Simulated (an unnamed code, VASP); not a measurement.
# Al10In11Ga11P32 (random zinc-blende (Al, Ga, In)P solid solution): VASP beside the unnamed code

Wanted: the spread between two codes on one cell, functional and k mesh. The cell is taken from a series of runs on this material, whose earlier steps may have relaxed, scaled, displaced or heated it; both programs get it as it stands.

Calculated with the unnamed code; plane waves, with VASP 6.6.1 beside it; LDA.

## (1) The starting structure

The cell holds 64 atoms: 11 Ga, 32 P, 10 Al and 11 In. Its edges and angles: a = 11.188 Å, b = 11.188 Å, c = 11.188 Å, α = 90.0°, β = 90.0°, γ = 90.0°. Zinc-blende lattice (a = 5.594 A, the mean of the end members), 2 x 2 x 2 cells, metal sites filled at random with 10 Al, 11 Ga, 11 In; (so at first; earlier steps may have moved the atoms), displaced by a Gaussian of 0.02 A.

## (2) VASP: single point, LDA, pair 1

With cell and atoms fixed, the geometry can't cause a difference; cores, projectors, grids and the points listed under the comparison can.

Lines of VASP's logs that name or quote its potential files are left out.

INCAR reads:

```
SYSTEM = Al10In11Ga11P32
PREC = Accurate
ENCUT = 400
EDIFF = 1E-06
NELM = 120
ISMEAR = -1
SIGMA = 0.05
LREAL = Auto
ALGO = Normal
GGA = PW92
NBANDS = 288
LORBIT = 11
LWAVE = .FALSE.
LCHARG = .FALSE.
ISIF = 2
LASPH = .TRUE.
GGA_COMPAT = .FALSE.
EFERMI = MIDGAP
NCORE = 2
```

POSCAR reads:

```
Al10In11Ga11P32
1.0
   11.1880000000      0.0000000000      0.0000000000
    0.0000000000     11.1880000000      0.0000000000
    0.0000000000      0.0000000000     11.1880000000
Ga P Al In
11 32 10 11
Direct
    0.0027100000      0.0008600000      0.9994000000
    0.2483400000      0.5004500000      0.7499200000
    0.5024500000      0.0003000000      0.0008600000
    0.5013400000      0.9999400000      0.5046600000
    0.4970400000      0.2530500000      0.7482400000
    0.7519100000      0.0020200000      0.7495900000
    0.7509200000      0.2477700000      0.5041100000
    0.4974800000      0.7502900000      0.2516200000
    0.7500500000      0.7504900000      0.9992800000
    0.5018100000      0.4988600000      0.4992100000
    0.7510500000      0.7487400000      0.5006500000
    0.1250100000      0.1235400000      0.1256400000
    0.1213700000      0.3768900000      0.3725100000
    0.3751700000      0.1218000000      0.3736100000
    0.3716700000      0.3762300000      0.1264500000
    0.1254600000      0.1261000000      0.6242300000
    0.1262000000      0.3751500000      0.8752500000
    0.3759200000      0.1269300000      0.8703100000
    0.3744800000      0.3726700000      0.6264300000
    0.1256100000      0.6280400000      0.1246900000
    0.1238700000      0.8741200000      0.3766900000
    0.3744700000      0.6251700000      0.3781900000
    0.3736600000      0.8742900000      0.1270800000
    0.1241900000      0.6249400000      0.6273100000
    0.1239800000      0.8740900000      0.8775200000
    0.3725100000      0.6275200000      0.8740700000
    0.3743400000      0.8721200000      0.6229700000
    0.6243800000      0.1250900000      0.1247600000
    0.6224000000      0.3753900000      0.3751700000
    0.8729700000      0.1254000000      0.3772500000
    0.8714900000      0.3784500000      0.1268100000
    0.6265500000      0.1258100000      0.6247700000
    0.6257400000      0.3737600000      0.8765900000
    0.8734400000      0.1283000000      0.8750100000
    0.8766900000      0.3714000000      0.6259800000
    0.6233200000      0.6270400000      0.1244300000
    0.6257800000      0.8730100000      0.3722100000
    0.8767800000      0.6270300000      0.3712600000
    0.8749800000      0.8741000000      0.1276000000
    0.6271500000      0.6262500000      0.6253600000
    0.6251400000      0.8752700000      0.8726900000
    0.8738400000      0.6261500000      0.8783800000
    0.8734900000      0.8787500000      0.6249600000
    0.9988600000      0.2500700000      0.2491900000
    0.2502000000      0.9950400000      0.2523700000
    0.9984000000      0.2534000000      0.7492800000
    0.9965700000      0.7507600000      0.2482100000
    0.2521500000      0.7498800000      0.0015500000
    0.2472500000      0.7510400000      0.5011200000
    0.7489600000      0.0029500000      0.2504500000
    0.5005600000      0.4995100000      0.9997900000
    0.7500100000      0.4981600000      0.2515600000
    0.4991800000      0.7506600000      0.7500500000
    0.2517500000      0.2512900000      0.9980900000
    0.9974000000      0.9990400000      0.5000500000
    0.2511500000      0.9985300000      0.7476200000
    0.2486700000      0.2510100000      0.5025000000
    0.9992200000      0.4999200000      0.0025300000
    0.2509900000      0.5002200000      0.2500500000
    0.9979700000      0.5005800000      0.4980500000
    0.9989100000      0.7482100000      0.7480800000
    0.4985800000      0.2486900000      0.2514000000
    0.7502300000      0.2484300000      0.0015200000
    0.7508100000      0.4988000000      0.7489700000
```

KPOINTS reads:

```
Automatic mesh
0
Gamma
1 1 1
0 0 0
```

The projector-augmented-wave data sets are Ga_d, P, Al and In_d (LDA family, release 64).

The run is started by

```bash
$ mpirun -np 8 vasp_gam
```

Numbers of over 12 decimals in the logs are rounded to 6 here.

The program printed:

```text
[banner, memory and clock lines left out]
running    8 mpi-ranks, on    1 nodes
[...]
|                                                                             |
|               ----> ADVICE to this user running VASP <----                  |
|                                                                             |
|     You enforced a specific xc type in the INCAR file but a different       |
|     [... a line on the potential file left out ...]
|     I HOPE YOU KNOW WHAT YOU ARE DOING!                                     |
|                                                                             |

 LDA part: xc-table for (Slater(with rela. corr.)+PW92), standard interpolation
 POSCAR, INCAR and KPOINTS ok, starting setup
[...]
entering main loop
       N       E                     dE             d eps       ncg     rms          rms(c)
DAV:   1     0.704769275608E+04    0.70477E+04   -0.16231E+05   584   0.198E+03
DAV:   2     0.158274552033E+04   -0.54649E+04   -0.52684E+04   584   0.590E+02
DAV:   3    -0.591252555366E+02   -0.16419E+04   -0.15111E+04   712   0.252E+02
DAV:   4    -0.317945051172E+03   -0.25882E+03   -0.24573E+03   720   0.960E+01
[...]
DAV:  19    -0.326896309661E+03    0.30527E-04   -0.32023E-05   856   0.579E-02    0.155E-01
DAV:  20    -0.326896299547E+03    0.10115E-04   -0.29370E-05   840   0.428E-02    0.837E-02
DAV:  21    -0.326896300057E+03   -0.51058E-06   -0.75161E-06   480   0.870E-03
   1 F= -.32689630E+03 E0= -.32689630E+03  d E =-.769988E-05
```

Parts of OUTCAR (step 2):

```text
  Total       -5.3035369     -4.8498890     -5.0495703     -0.3581440      0.5311161     -1.6605654
  in kB       -6.0676260     -5.5486204     -5.7770700     -0.4097424      0.6076348     -1.8998057
  external PRESSURE =      -5.7977721 kB  Pullay stress =       0.0000000 kB

 POSITION                                       TOTAL-FORCE (eV/Angst)
 -----------------------------------------------------------------------------------
      0.03032      0.00962     11.18129        -0.309383     -0.119538      0.090517
      2.77843      5.59903      8.39010         0.170577     -0.010969      0.067367
      5.62141      0.00336      0.00962        -0.216982     -0.015351     -0.203449
      5.60899     11.18733      5.64614         0.032136     -0.215267     -0.571325
      5.56088      2.83112      8.37131         0.477860     -0.215612      0.261939
      8.41237      0.02260      8.38641        -0.204114     -0.013422      0.120036
      8.40129      2.77205      5.63998        -0.149858      0.217965     -0.364759
      5.56581      8.39424      2.81512         0.158750     -0.085788     -0.003501
      8.39156      8.39648     11.17994        -0.110408      0.111935      0.151626
      5.61425      5.58125      5.58516        -0.126059      0.243004      0.261785
      8.40275      8.37690      5.60127        -0.126582      0.253292     -0.245270
      1.39861      1.38217      1.40566        -0.582197     -0.590591      0.729051
      1.35789      4.21665      4.16764        -0.357278     -1.172642     -0.606822
      4.19740      1.36270      4.17995        -0.265279     -1.412152      0.555009
[...]
-----------------------------------------------------------------------------------
    total drift:                                0.003163      0.000284      0.001608

  FREE ENERGIE OF THE ION-ELECTRON SYSTEM (eV)
  ---------------------------------------------------
  free  energy   TOTEN  =      -326.8963000573 eV

  energy  without entropy=     -326.8962923574  energy(sigma->0) =     -326.89629621

[... 2 further parts left out ...]
```

The run ends at a pressure of -0.58 GPa, with forces up to 1.9 eV/Å.

## (3) the unnamed code: single point, LDA, pair 1

The unnamed code runs on its PAW soft_1 files.

The same cell, functional (in two slightly different forms), mesh and smearing now go to the unnamed code, which takes its cutoff from its data sets.

input.yaml reads:

```yaml
crystal:
  lattice:
    - [11.188, 0.0, 0.0]
    - [0.0, 11.188, 0.0]
    - [0.0, 0.0, 11.188]
  atoms:
    - { symbol: Ga, position: [0.00271, 0.00086, 0.9994] }
    - { symbol: P, position: [0.12501, 0.12354, 0.12564] }
    - { symbol: Al, position: [0.99886, 0.25007, 0.24919] }
    - { symbol: P, position: [0.12137, 0.37689, 0.37251] }
    - { symbol: Al, position: [0.2502, 0.99504, 0.25237] }
    - { symbol: P, position: [0.37517, 0.1218, 0.37361] }
    - { symbol: In, position: [0.25175, 0.25129, 0.99809] }
    - { symbol: P, position: [0.37167, 0.37623, 0.12645] }
    - { symbol: In, position: [0.9974, 0.99904, 0.50005] }
    - { symbol: P, position: [0.12546, 0.1261, 0.62423] }
    - { symbol: Al, position: [0.9984, 0.2534, 0.74928] }
    - { symbol: P, position: [0.1262, 0.37515, 0.87525] }
    - { symbol: In, position: [0.25115, 0.99853, 0.74762] }
    - { symbol: P, position: [0.37592, 0.12693, 0.87031] }
    - { symbol: In, position: [0.24867, 0.25101, 0.5025] }
    - { symbol: P, position: [0.37448, 0.37267, 0.62643] }
    - { symbol: In, position: [0.99922, 0.49992, 0.00253] }
    - { symbol: P, position: [0.12561, 0.62804, 0.12469] }
    - { symbol: Al, position: [0.99657, 0.75076, 0.24821] }
    - { symbol: P, position: [0.12387, 0.87412, 0.37669] }
    - { symbol: In, position: [0.25099, 0.50022, 0.25005] }
    - { symbol: P, position: [0.37447, 0.62517, 0.37819] }
    - { symbol: Al, position: [0.25215, 0.74988, 0.00155] }
    - { symbol: P, position: [0.37366, 0.87429, 0.12708] }
    - { symbol: In, position: [0.99797, 0.50058, 0.49805] }
    - { symbol: P, position: [0.12419, 0.62494, 0.62731] }
    - { symbol: In, position: [0.99891, 0.74821, 0.74808] }
    - { symbol: P, position: [0.12398, 0.87409, 0.87752] }
    - { symbol: Ga, position: [0.24834, 0.50045, 0.74992] }
    - { symbol: P, position: [0.37251, 0.62752, 0.87407] }
    - { symbol: Al, position: [0.24725, 0.75104, 0.50112] }
    - { symbol: P, position: [0.37434, 0.87212, 0.62297] }
    - { symbol: Ga, position: [0.50245, 0.0003, 0.00086] }
    - { symbol: P, position: [0.62438, 0.12509, 0.12476] }
    - { symbol: In, position: [0.49858, 0.24869, 0.2514] }
    - { symbol: P, position: [0.6224, 0.37539, 0.37517] }
    - { symbol: Al, position: [0.74896, 0.00295, 0.25045] }
    - { symbol: P, position: [0.87297, 0.1254, 0.37725] }
    - { symbol: In, position: [0.75023, 0.24843, 0.00152] }
    - { symbol: P, position: [0.87149, 0.37845, 0.12681] }
    - { symbol: Ga, position: [0.50134, 0.99994, 0.50466] }
    - { symbol: P, position: [0.62655, 0.12581, 0.62477] }
    - { symbol: Ga, position: [0.49704, 0.25305, 0.74824] }
    - { symbol: P, position: [0.62574, 0.37376, 0.87659] }
    - { symbol: Ga, position: [0.75191, 0.00202, 0.74959] }
    - { symbol: P, position: [0.87344, 0.1283, 0.87501] }
    - { symbol: Ga, position: [0.75092, 0.24777, 0.50411] }
    - { symbol: P, position: [0.87669, 0.3714, 0.62598] }
    - { symbol: Al, position: [0.50056, 0.49951, 0.99979] }
    - { symbol: P, position: [0.62332, 0.62704, 0.12443] }
    - { symbol: Ga, position: [0.49748, 0.75029, 0.25162] }
    - { symbol: P, position: [0.62578, 0.87301, 0.37221] }
    - { symbol: Al, position: [0.75001, 0.49816, 0.25156] }
    - { symbol: P, position: [0.87678, 0.62703, 0.37126] }
    - { symbol: Ga, position: [0.75005, 0.75049, 0.99928] }
    - { symbol: P, position: [0.87498, 0.8741, 0.1276] }
    - { symbol: Ga, position: [0.50181, 0.49886, 0.49921] }
    - { symbol: P, position: [0.62715, 0.62625, 0.62536] }
    - { symbol: Al, position: [0.49918, 0.75066, 0.75005] }
    - { symbol: P, position: [0.62514, 0.87527, 0.87269] }
    - { symbol: In, position: [0.75081, 0.4988, 0.74897] }
    - { symbol: P, position: [0.87384, 0.62615, 0.87838] }
    - { symbol: Ga, position: [0.75105, 0.74874, 0.50065] }
    - { symbol: P, position: [0.87349, 0.87875, 0.62496] }
kpoints:
  mp_grid: { grid: [1, 1, 1] }
hamiltonian:
  xc: lda
  pseudopotentials: { kind: paw, paw: { folder: soft_1 }, xc_functional: pbe }
scf:
  occupations: { method: fermi_dirac, width: 0.05 }
output:
  forces: true
```

The run is started by

```bash
$ dft run input.yaml --threads 4 --pin off --max-ram 8192MiB --backend cpu --events-out ev --progress --plain --runs-dir out
```

The program printed:

```text
Engine: dft, x86_64-unknown-linux-gnu
Pseudopotentials: kind: paw
Pseudopotential: Ga, paw, valence charge 13, recommended cutoff 420 eV (normal), soft_1/Ga.paw
Pseudopotential: P, paw, valence charge 5, recommended cutoff 420 eV (normal), soft_1/P.paw
Pseudopotential: Al, paw, valence charge 3, recommended cutoff 420 eV (normal), soft_1/Al.paw
Pseudopotential: In, paw, valence charge 13, recommended cutoff 420 eV (normal), soft_1/In.paw
Functional definition: SPW92
  exchange = slater_x
  correlation = pw_c
Crystal: 64 atoms, lattice volume = 1400.417 Å³
Basis set: ecut = 420 eV, 27369 PW (Γ)
Bands: 302, of which v1, the nominal top of the filled ones, is band 238 counted from 1 (237 counted from 0)
Symmetry: 1 space group operations
Space group: P1 (ITA 1), of the structure as read, at distance tolerance 1.1e-4 Å
k-points: 1
Non-local potential: Ga, projectors of the file, l = 0: 2, l = 1: 2, l = 2: 3, l = 3: 1
Non-local potential: P, projectors of the file, l = 0: 2, l = 1: 2, l = 2: 1
Non-local potential: Al, projectors of the file, l = 0: 2, l = 1: 2, l = 2: 1
Non-local potential: In, projectors of the file, l = 0: 2, l = 1: 2, l = 2: 2, l = 3: 1
PAW form: soft (Blöchl's): semilocal exchange-correlation on the pseudo side does not see the compensation charge
PAW frozen core: Ga, regenerated for the run's functional, and the local potential with it (the file was generated under x = pbe(κ = 0.804, μ = 0.219515), c = pbe(β = 0.066725))
PAW frozen core: P, regenerated for the run's functional, and the local potential with it (the file was generated under x = pbe(κ = 0.804, μ = 0.219515), c = pbe(β = 0.066725))
PAW frozen core: Al, regenerated for the run's functional, and the local potential with it (the file was generated under x = pbe(κ = 0.804, μ = 0.219515), c = pbe(β = 0.066725))
PAW frozen core: In, regenerated for the run's functional, and the local potential with it (the file was generated under x = pbe(κ = 0.804, μ = 0.219515), c = pbe(β = 0.066725))
PAW one-centre angular grid: Ga, 590 points (default); XC on 64 Gauss nodes
PAW one-centre angular grid: P, 110 points (default); XC on 64 Gauss nodes
PAW one-centre angular grid: Al, 110 points (default); XC on 64 Gauss nodes
PAW one-centre angular grid: In, 590 points (default); XC on 64 Gauss nodes
Initial density: superposition of atomic densities (chi_scale 0.1, normalization cell, long waves kept (reshape's long-wave potential 0.07 eV rms))
Initial wavefunctions: pseudopotential atomic-orbital guess
Functional: x = slater, c = lda
SCF iter   1: F=—  HF=-129192.542575 eV  |F-HF|=—  |Δ(HF+E_count)|=         —  Δρ=4.20e-2  dr2=2.90e1  ethr=3.10e-3  ⟨swp⟩=8.0  Hψ=1488  notcnv=0  defer=29
preconditioner: auto → Resta (q_TF=auto, 2.279 Å⁻¹)  ε∞=3.9  [insulator: Δε(μ)=1.705 eV  Ē_g=12.705 eV  σ=0.050 eV  W_gap=1.00  n_scr=256 (ndim 8)  ℏωp=21.6 eV  f_vac=0.000  D(μ)=0.00/eV (n_scr^D=0)  ε∞_Penn≈3.9]
SCF iter   2: F=—  HF=-129184.921639 eV  |F-HF|=—  |Δ(HF+E_count)|=    7.62e0  Δρ=2.25e-2  dr2=6.76e0  ethr=3.10e-3  ⟨swp⟩=2.0  Hψ=461  notcnv=0  defer=47
SCF iter   3: F=—  HF=-129183.181517 eV  |F-HF|=—  |Δ(HF+E_count)|=    1.74e0  Δρ=4.51e-3  dr2=3.33e-1  ethr=1.42e-3  ⟨swp⟩=4.0  Hψ=516  notcnv=0  defer=47
SCF iter   4: F=—  HF=-129183.077500 eV  |F-HF|=—  |Δ(HF+E_count)|=   1.04e-1  Δρ=2.28e-3  dr2=7.14e-2  ethr=7.00e-5  ⟨swp⟩=3.0  Hψ=519  notcnv=0  defer=47
SCF iter   5: F=—  HF=-129183.034788 eV  |F-HF|=—  |Δ(HF+E_count)|=   4.27e-2  Δρ=7.66e-4  dr2=7.95e-3  ethr=1.50e-5  ⟨swp⟩=2.0  Hψ=510  notcnv=0  defer=21
automatic band count: iteration 5 solves 276 bands in place of 302: the levels show a gap, and the empty bands left out lie too high to hold charge; the band table lists the bands solved (type scf.n_extra_bands for more)
SCF iter   6: F=—  HF=-129183.037840 eV  |F-HF|=—  |Δ(HF+E_count)|=   3.05e-3  Δρ=2.39e-4  dr2=7.76e-4  ethr=1.67e-6  ⟨swp⟩=3.0  Hψ=559  notcnv=0  defer=21
SCF iter   7: F=—  HF=-129183.037884 eV  |F-HF|=—  |Δ(HF+E_count)|=   4.46e-5  Δρ=3.49e-5  dr2=2.60e-5  ethr=1.63e-7  ⟨swp⟩=2.0  Hψ=438  notcnv=0  defer=21
SCF iter   8: F=—  HF=-129183.037146 eV  |F-HF|=—  |Δ(HF+E_count)|=   7.38e-4  Δρ=1.45e-5  dr2=4.49e-6  ethr=5.47e-9  ⟨swp⟩=3.0  Hψ=542  notcnv=0  defer=21
SCF iter   9: F=—  HF=-129183.037147 eV  |F-HF|=—  |Δ(HF+E_count)|=   7.78e-7  Δρ=6.05e-6  dr2=4.42e-7  ethr=9.44e-10  ⟨swp⟩=2.0  Hψ=493  notcnv=0  defer=21
SCF iter  10: F=—  HF=-129183.037147 eV  |F-HF|=—  |Δ(HF+E_count)|=   3.79e-8  Δρ=3.69e-6  dr2=2.15e-7  ethr=2.10e-11  ⟨swp⟩=6.0  Hψ=1239  notcnv=0
SCF iter  11: F=-129183.037147 eV  HF=-129183.037147 eV  |F-HF|=5.41e-9  |Δ(HF+E_count)|=   1.21e-7  Δρ=7.57e-7  dr2=1.05e-8  ethr=2.10e-11  ⟨swp⟩=3.0  Hψ=1023  notcnv=0
SCF 1 converged in 11 iterations: F = -129183.037147 eV  dr2 = 1.05e-8
  greatest PAW one-centre occupation: 0.995 electrons in one spin orbital (limit 2), on the Ga atom at site 32 (counted from 0), in its partial waves of l = 2
SCF converged after 11 iterations
Free energy (F): -129183.037147 eV
Harris-Foulkes:  -129183.037147 eV  (|F-HF|=5.41e-9)
Internal energy: -129183.037139 eV  (E = F + TS)
E sigma→0 (E₀):  -129183.037143 eV
Entropy (-TS):   -0.000008 eV (-0.000 meV/atom)
Fermi energy:    7.071647 eV
--- Per-component energies (eV) ---
  E_band       = -1360.116264
  E_kinetic    = 6113.322934
  E_local      = -38899.887383  (includes V_loc(G=0)·N_el)
  E_nonlocal   = 3814.421073
  E_hartree    = 19700.856834
  E_xc         = -4943.302383
  E_vxc        = -3877.441372  (∫ρ·V_xc dr)
  E_paw        = -87242.204764  (= ΣΔE_a)
  E_vpaw       = -7912.241943  (= ΣTr[D̂ρ^β])
  E_aug_tail   = -0.001553  (compensation charges beyond the density's cutoff)
  E_ewald      = -27752.697490
  E_core_change = 26.455593  (= ΣΔE_core)
  E_smearing   = -0.000008  (= −TS)
  E_closure    = -0.000000  (closes the sum)
  Σ components = -129183.037147   (vs F -129183.037147, Δ=0.00e0)
--- Forces (eV/Å), atoms counted from 1 ---
  atom   1  Ga    -0.30953709    -0.11878939     0.09043790
  atom   2  P     -0.58158960    -0.59131223     0.72607387
  atom   3  Al    -0.13793766    -0.01399342     0.05905346
  atom   4  P     -0.35568600    -1.17434998    -0.60693046
  atom   5  Al    -0.11279595     0.28590097    -0.06390740
  atom   6  P     -0.26546742    -1.41353138     0.55813806
  atom   7  In    -0.04559293    -0.42938261     0.16977188
  atom   8  P      1.41120909     0.52052304    -0.97739393
  atom   9  In     0.37171629     0.36654334    -0.02720437
  atom  10  P     -1.22468328     0.54114423     1.04337967
  atom  11  Al     0.43122118    -0.48340604     0.15683963
  atom  12  P     -0.40479835     0.23325993    -1.68241601
  atom  13  In    -0.26334145    -0.05042624     0.29433995
  atom  14  P      1.65301926    -0.22501882     0.36324341
  atom  15  In     0.01498657    -0.09349176    -0.85629503
  atom  16  P      0.85618217     1.43916811     0.66314875
  atom  17  In     0.23075739     0.17174812    -0.13726478
  atom  18  P     -0.00826952     1.39910328     0.15132932
  atom  19  Al     0.53014771     0.03787316     0.01048231
  atom  20  P      0.63435830    -0.92173395    -0.92327205
  atom  21  In    -0.31043320     0.45103467     0.17590585
  atom  22  P      0.75171931     0.73992120     0.72035938
  atom  23  Al    -0.31581561     0.15580661    -0.05306143
  atom  24  P      0.25635827     0.07516639    -0.19900018
[...]
atom  57  Ga    -0.12716762     0.24252434     0.26253731
  atom  58  P     -0.96281869     0.64486060    -0.86418268
  atom  59  Al     0.04989804    -0.07764176    -0.13629671
  atom  60  P      0.10222893     0.11019348     0.16797894
  atom  61  In    -0.02451971     0.06042639     0.29014836
  atom  62  P     -0.79211785     0.62431177     0.41781075
  atom  63  Ga    -0.12620571     0.25419761    -0.24435766
  atom  64  P     -1.63923190    -0.58906688     0.26019409
  max |Σ_I F_I| component: 6.09e-5 eV/Å
```

Wall time 9.7 s (4 threads of Intel Xeon Platinum 8375C at 2.90GHz (Ice Lake), shared host); peak memory 1.5 GiB.

[end of part 1 of 2]

[Lines on the potential files, build, host, timing and source positions are cut from VASP's logs without a mark.]

[Logs are printed without paths, hosts, clocks, repeated set-up lines and the standing remarks that a program may print on its own settings, such as how far it seeks lower states.]

[Hosts, paths, dates, database ids (printed as entryN), source tags and the programs' standing remarks are cut or masked in the printed files.]

[VASP runs that did not converge can be left out without a line of their own.]
